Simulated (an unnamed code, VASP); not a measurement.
# Cross-check of HfO2 between VASP and the unnamed code, part 2 of 2

One calculation is typed for both programs; each brings its own data sets. How far apart do they land? The cell is generated by rule, not measured, and may not be a known phase. Of the first pair: The structure shown is the start of the unnamed-code relaxation below; VASP solves that cell, so the two are compared at the walk's first step.

VASP 6.6.1 and the unnamed code.

So far. Step 4 (Differences): The forces differ by 84 meV/Å r.m.s., which is 26.3 % of the r.m.s. force of 0.319 eV/Å (both taken over all components). Step 6 (unnamed code: relaxation, PBEsol): This is the run of step 2 again, met here at its other cell.

### 7. VASP: single point, PBEsol, cell relaxed in part, pair 2

Level of this step: PBEsol; plane waves and PAW (Hf_pv, O); invented cell (VASP).

The same cell, functional and mesh now go to VASP, with its own data sets.

Contents of INCAR:

```
SYSTEM = HfO2
PREC = Accurate
ENCUT = 600
EDIFF = 1E-06
NELM = 120
ISMEAR = 0
SIGMA = 0.01
LREAL = .FALSE.
ALGO = Normal
GGA = PS
NBANDS = 17
LASPH = .TRUE.
LORBIT = 11
LWAVE = .FALSE.
LCHARG = .FALSE.
ISIF = 2
GGA_COMPAT = .FALSE.
EFERMI = MIDGAP
KPAR = 2
```

Contents of POSCAR:

```
HfO2
1.0
    3.2834549326      0.0000000000      0.0000000000
   -1.6417274663      2.8435553838      0.0000000000
    0.0000000000      0.0000000000      5.2125375132
Hf O
1 2
Direct
    0.0000000000      0.0000000000      0.0000000000
    0.3333333333      0.6666666667      0.1792693341
    0.6666666667      0.3333333333      0.8207306659
```

Contents of KPOINTS:

```
Automatic mesh
0
Gamma
9 9 4
0 0 0
```

PAW data sets: Hf_pv and O (PBE family, release 64).

Run with:

```console
$ mpirun -np 2 vasp_std
```

Numbers of over 12 decimals in the logs are rounded to 6 here.

The program printed:

```text
[banner, memory and clock lines left out]
running    2 mpi-ranks, on    1 nodes
[...]
[... a notice as in an earlier step ...]

 LDA part: xc-table for (Slater+PW92), standard interpolation
 POSCAR, INCAR and KPOINTS ok, starting setup
[...]
entering main loop
       N       E                     dE             d eps       ncg     rms          rms(c)
DAV:   1     0.118051908854E+03    0.11805E+03   -0.13292E+04  1462   0.136E+03
DAV:   2    -0.299616501992E+02   -0.14801E+03   -0.14335E+03  1910   0.307E+02
DAV:   3    -0.360549785122E+02   -0.60933E+01   -0.60767E+01  1875   0.589E+01
DAV:   4    -0.361042640880E+02   -0.49286E-01   -0.49269E-01  1904   0.578E+00
[...]
DAV:  11    -0.309601083480E+02   -0.32900E-04   -0.14777E-04  1954   0.993E-02    0.986E-02
DAV:  12    -0.309602109123E+02   -0.10256E-03   -0.11631E-04  1594   0.640E-02    0.455E-02
DAV:  13    -0.309602113037E+02   -0.39147E-06   -0.22638E-06  1714   0.120E-02
   1 F= -.30960211E+02 E0= -.30960211E+02  d E =0.000000E+00
```

Hardware: 2 MPI ranks of Intel Xeon at 2.80GHz (Skylake/Cascade Lake), shared host.

OUTCAR, selected parts (step 7):

```text
  Total       -2.9978802     -2.9978802     -0.4167238      0.0000000      0.0000000      0.0000000
  in kB      -98.6922183    -98.6922183    -13.7188261      0.0000000      0.0000000      0.0000000
  external PRESSURE =     -70.3677542 kB  Pullay stress =       0.0000000 kB

 POSITION                                       TOTAL-FORCE (eV/Angst)
 -----------------------------------------------------------------------------------
      0.00000      0.00000      0.00000         0.000000      0.000000      0.000000
     -0.00000      1.89570      0.93445         0.000000     -0.000000     -0.181892
      1.64173      0.94785      4.27809        -0.000000      0.000000      0.181892
 -----------------------------------------------------------------------------------
    total drift:                               -0.000000      0.000000     -0.000000

  FREE ENERGIE OF THE ION-ELECTRON SYSTEM (eV)
  ---------------------------------------------------
  free  energy   TOTEN  =       -30.9602113037 eV

  energy  without entropy=      -30.9602113037  energy(sigma->0) =      -30.96021130

[... 1 part as in an earlier step ...]

[... 2 further parts left out ...]
[key lines of the parts left out:]
E-fermi :   1.9161
```

The run ends at a pressure of -7.04 GPa, with forces up to 0.18 eV/Å.

### 8. Comparison

What differs besides the data sets and the points named for the pairs above, as far as they apply: the data sets hold 38 valence electrons in the unnamed code (on its default PAW (the set named soft_2) files) and 22 in VASP; the cutoff is 420 eV in the unnamed code and 600 eV in VASP; the unnamed code's pressure holds a Pulay correction, VASP's none. Total energies have different zeros and are not compared.

Compared:

```csv
quantity,unnamed code,VASP,difference
pressure (GPa),-4.89,-7.04,+2.15
gap on the k mesh (eV),4.560,4.556,+0.004
```

Forces (eV/Å; atoms numbered as in POSCAR):

```
atom      unnamed x, y, z          VASP x, y, z
 Hf1  0.000, 0.000, 0.000   0.000, 0.000, 0.000
  O2  0.000, 0.000, 0.000  0.000, 0.000, -0.182
  O3  0.000, 0.000, 0.000   0.000, 0.000, 0.182
```

The forces differ by 86 meV/Å r.m.s., where the r.m.s. force is 0.000 eV/Å in the unnamed code and 0.086 eV/Å in VASP: the atoms lie near their places of rest in the unnamed code, so a percentage would say little (all taken over all components). A gap on the mesh is an upper bound, since the band edges may lie between its points; neither run holds spin-orbit coupling, which can move the band edges of a compound of Hf.

### 9. The unnamed code: relaxation, PBEsol

This run makes the geometry at which the two programs are then compared. The cell compared in this pair holds 45.53 Å³, against 48.67 Å³ for the pair before.

The structure compared here is the end of the unnamed-code relaxation.

Contents of input.yaml:

```yaml
crystal:
  lattice:
    - [3.154691994, 0.0, 0.0]
    - [-1.577345997, 2.7320434079, 0.0]
    - [0.0, 0.0, 5.2193783254]
  atoms:
    - { symbol: Hf, position: [0.0, 0.0, 0.0] }
    - { symbol: O, position: [0.3333333333, 0.6666666667, 0.1849017656] }
    - { symbol: O, position: [0.6666666667, 0.3333333333, 0.8150982344] }
kpoints:
  mp_grid: { grid: [9, 9, 4] }
hamiltonian:
  xc: pbesol
scf:
  occupations: { method: fixed }
output:
  forces: true
  stress: true
  eigenvalues: true
relax:
  adjacent_minimum: "off"
  f_tol: 0.001
  max_steps: 60
  cell: { stress_tol: 0.02, fix: [a, b, gamma] }
```

Run with:

```console
$ dft run input.yaml --threads 8 --pin off --max-ram 14336MiB --backend cpu --events-out ev --progress --plain --runs-dir out
```

The program printed:

```text
[...]
Crystal: 3 atoms, lattice volume = 44.985 Å³
Basis set: ecut = 420 eV, 881 PW (Γ), exchange–correlation on 48×48×72 points (8 copies of the dense FFT grid, shifted against one another)
Bands: 23, of which v1, the nominal top of the filled ones, is band 19 counted from 1 (18 counted from 0)
Symmetry: 12 space group operations
[...]
k-points: 43 of 324
[...]
--- Relaxed structure (9 steps of the walk, 9 accepted, 4 SCFs on fresh bases) ---
[...]
cell:  # Å, volume = 45.5256 Å³
    - [3.154692, 0, 1.4041582704494157e-18]
    - [-1.577346, 2.732043, -7.020791352245718e-19]
    - [2.3231533399075896e-18, 0, 5.282154]
  atoms:
    - { symbol: Hf, position: [0, 0, 1.2463578283366694e-19] }
    - { symbol: O, position: [0.333333, 0.666667, 0.188577] }
    - { symbol: O, position: [0.666667, 0.333333, 0.811423] }
[key lines of the parts left out:]
SCF converged after 7 iterations
Free energy (F): -16724.414888 eV
Fermi energy:    8.209047 eV
P = ⅓ Tr σ = 5.6067 GPa (56.067 kbar)
```

It took 19 s on 8 threads of Arm Neoverse N1, overloaded host.

### 10. VASP: single point, PBEsol, cell relaxed in part, pair 3

The same cell, functional and mesh now go to VASP, with its own data sets.

INCAR is that of step 7.

Contents of POSCAR:

```
HfO2
1.0
    3.1546919940      0.0000000000      0.0000000000
   -1.5773459970      2.7320434079      0.0000000000
    0.0000000000      0.0000000000      5.2821536405
Hf O
1 2
Direct
    0.0000000000      0.0000000000      0.0000000000
    0.3333333333      0.6666666667      0.1885768785
    0.6666666667      0.3333333333      0.8114231215
```

KPOINTS is that of step 7.

Run with:

```console
$ mpirun -np 2 vasp_std
```

The program printed:

```text
[... set-up lines as in an earlier step ...]
 entering main loop
       N       E                     dE             d eps       ncg     rms          rms(c)
DAV:   1     0.118110241489E+03    0.11811E+03   -0.13452E+04  1462   0.136E+03
DAV:   2    -0.299164837465E+02   -0.14803E+03   -0.14317E+03  1926   0.316E+02
DAV:   3    -0.356361871953E+02   -0.57197E+01   -0.57046E+01  1832   0.579E+01
DAV:   4    -0.356843174975E+02   -0.48130E-01   -0.48117E-01  1946   0.580E+00
[...]
DAV:  12    -0.309864337893E+02   -0.85466E-04   -0.81709E-05  1641   0.598E-02    0.721E-02
DAV:  13    -0.309864369641E+02   -0.31748E-05   -0.39534E-06  2021   0.162E-02    0.337E-02
DAV:  14    -0.309864375670E+02   -0.60295E-06   -0.10214E-06  1300   0.709E-03
   1 F= -.30986438E+02 E0= -.30986438E+02  d E =0.000000E+00
```

From OUTCAR (step 10):

```text
  Total        1.6600688      1.6600688     -0.4884177      0.0000000      0.0000000      0.0000000
  in kB       58.4226268     58.4226268    -17.1888345      0.0000000      0.0000000      0.0000000
  external PRESSURE =      33.2188064 kB  Pullay stress =       0.0000000 kB

 POSITION                                       TOTAL-FORCE (eV/Angst)
 -----------------------------------------------------------------------------------
      0.00000      0.00000      0.00000        -0.000000      0.000000      0.000000
     -0.00000      1.82136      0.99609         0.000000     -0.000000     -0.208453
      1.57735      0.91068      4.28606        -0.000000      0.000000      0.208453
 -----------------------------------------------------------------------------------
    total drift:                                0.000000     -0.000000      0.000000

  FREE ENERGIE OF THE ION-ELECTRON SYSTEM (eV)
  ---------------------------------------------------
  free  energy   TOTEN  =       -30.9864375670 eV

  energy  without entropy=      -30.9864375670  energy(sigma->0) =      -30.98643757

[... 1 part as in an earlier step ...]

[... 2 further parts left out ...]
[key lines of the parts left out:]
E-fermi :   2.1587
```

The run ends at a pressure of 3.32 GPa, with forces up to 0.21 eV/Å.

### 11. Side by side

What differs besides the data sets and the points named for the pairs above, as far as they apply: the data sets hold 38 valence electrons in the unnamed code (on its default PAW (the set named soft_2) files) and 22 in VASP. Total energies have different zeros and are not compared.

Compared:

```csv
quantity,unnamed code,VASP,difference
pressure (GPa),5.61,3.32,+2.28
gap on the k mesh (eV),4.755,4.796,-0.041
```

Forces (eV/Å; atoms numbered as in POSCAR):

| atom | unnamed code x, y, z | VASP x, y, z |
| --- | --- | --- |
| Hf1 | 0.000, 0.000, 0.000 | 0.000, 0.000, 0.000 |
| O2 | 0.000, 0.000, 0.000 | 0.000, 0.000, -0.208 |
| O3 | 0.000, 0.000, 0.000 | 0.000, 0.000, 0.208 |

The forces differ by 98 meV/Å r.m.s., where the r.m.s. force is 0.000 eV/Å in the unnamed code and 0.098 eV/Å in VASP: the atoms lie near their places of rest in the unnamed code, so a percentage would say little (all taken over all components). A gap on the mesh is an upper bound, since the band edges may lie between its points; neither run holds spin-orbit coupling, which can move the band edges of a compound of Hf.

### 12. Results

```json
{"r.m.s. force difference (single point, PBEsol, start cell, pair 1)": "26 % of the r.m.s. force", "r.m.s. force difference (single point, PBEsol, cell relaxed in part, pair 2)": "86 meV/Å", "difference in pressure (single point, PBEsol, cell relaxed in part, pair 2)": "2.2 GPa", "r.m.s. force difference (single point, PBEsol, cell relaxed in part, pair 3)": "98 meV/Å", "difference in pressure (single point, PBEsol, cell relaxed in part, pair 3)": "2.3 GPa", "difference in gap on the k mesh (single point, PBEsol, cell relaxed in part, pair 3)": "-0.041 eV"}
```

In words: The r.m.s. force difference is 26 % of the r.m.s. force (single point, PBEsol, start cell, pair 1), beyond the 3 % picked in this series as the mark of a large difference. The data sets hold unlike numbers of valence electrons (38 in the unnamed code and 22 in VASP), so part of the differences may come from the potentials. Single point, PBEsol, start cell, pair 1, VASP with the data sets Hf_sv and O: r.m.s. force difference goes from 84 to 56 meV/Å. By the marks of this series, far apart in the single point, PBEsol, cell relaxed in part, pair 2 pair: the r.m.s. force difference, 86 meV/Å and the difference in pressure, 2.2 GPa. What causes the difference of the single point, PBEsol, cell relaxed in part, pair 2 pair stays open here. By the marks of this series, far apart in the single point, PBEsol, cell relaxed in part, pair 3 pair: the r.m.s. force difference, 98 meV/Å and the difference in pressure, 2.3 GPa. What causes the difference of the single point, PBEsol, cell relaxed in part, pair 3 pair stays open here. 5 further pairs of this series are not shown here. Such differences can come from data sets, numerical settings and the points named under the comparisons, not from the functional's error against experiment.

[Lines on the potential files, build, host, timing and source positions are cut from VASP's logs without a mark.]

[Logs are printed without paths, hosts, clocks, repeated set-up lines and the standing remarks that a program may print on its own settings, such as how far it seeks lower states.]

[Hosts, paths, dates, database ids (printed as entryN), source tags and the programs' standing remarks are cut or masked in the printed files.]

[VASP runs that did not converge can be left out without a line of their own.]
